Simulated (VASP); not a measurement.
Calculation: PBEsol GGA, VASP's PBE PAW potentials (set 64) (plane waves; VASP). For the first row: Settings: 520 eV cut-off, 6×6×3 Γ-centred mesh, Gaussian smearing of 0.050 eV, potentials Mg Sb.

```json
[
 {"system": "Mg₃Sb₂ (a-la2o3)", "energy (eV/atom)": "-3.2262"},
 {"system": "Mg atom", "energy (eV/atom)": "-0.0020"},
 {"system": "Sb atom", "energy (eV/atom)": "-1.4453"}
]
```

Atoms are spin-polarised in a large box without symmetry, with the spin fixed by Hund's rule, and may not be in the lowest state of each functional; no zero-point energy is added.  Spin-orbit coupling is left out, which shifts such energies by up to tenths of an eV for the heavy elements here.

Q: What is the cohesive energy per atom of Mg$_{3}$Sb$_{2}$?

A: The references average (3×(-0.0020) + 2×(-1.4453))/5 = -0.5793 eV, so the cohesive energy is -0.5793 − (-3.2262) = 2.647 eV/atom.
